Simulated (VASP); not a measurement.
A cell of GaN (wurtzite) near equilibrium:

```
GaN
1.0
    1.59122    -2.75608     0.00000
    1.59122     2.75608     0.00000
    0.00000     0.00000     5.18010
Ga N
2 2
Cartesian
  1.59122  -0.91869   2.59022
  1.59122   0.91869   0.00017
  1.59122  -0.91869   4.54278
  1.59122   0.91869   1.95273
```

All values below come from PBEsol GGA, VASP's PBE PAW potentials (set 64) (plane waves; VASP).

```
run               ΔE (meV/atom)    σxx    σyy    σzz  largest shear component, with its sign (GPa)
----------------  -------------  -----  -----  -----  --------------------------------------------
as it is                    0.0  -0.25  -0.25  -0.03                                          0.00
after one change            1.5  -0.22  -0.23   0.00                                         -2.16
```
Stress is in GPa, positive when the cell is compressed.

Problem. What was changed between the two runs?
(A) isotropic strain of -2.0 %
(B) shear strain γ_xz = +2.0 %
(C) isotropic strain of +3.0 %
(D) shear strain γ_yz = +0.5 % with the ions relaxed

Solution. B, shear strain γ_xz = +2.0 %

The compound is GaN in the wurtzite structure.
